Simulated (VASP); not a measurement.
Computed with LDA (Ceperley-Alder, Perdew-Zunger), VASP's LDA PAW potentials (set 64) (plane waves; VASP). For the first row: Run with 400 eV cut-off, 7×7×4 Γ-centred mesh, tetrahedra with Blöchl corrections, potentials Sr_sv Cd P.

```csv
system,energy (eV/atom)
Cd$_{2}$SrP$_{2}$ (space group P-3m1),-4.0262
Sr (fcc),-1.8939
Cd (hcp),-1.5195
P (black),-6.0286
```

The references are the elements' solids at the same level; no temperature or zero-point terms are added.

**Question.** What is the formation energy per atom of Cd$_{2}$SrP$_{2}$?

**Answer.** The references average (1×(-1.8939) + 2×(-1.5195) + 2×(-6.0286))/5 = -3.3980 eV, so the formation energy is -4.0262 − (-3.3980) = -0.628 eV/atom.
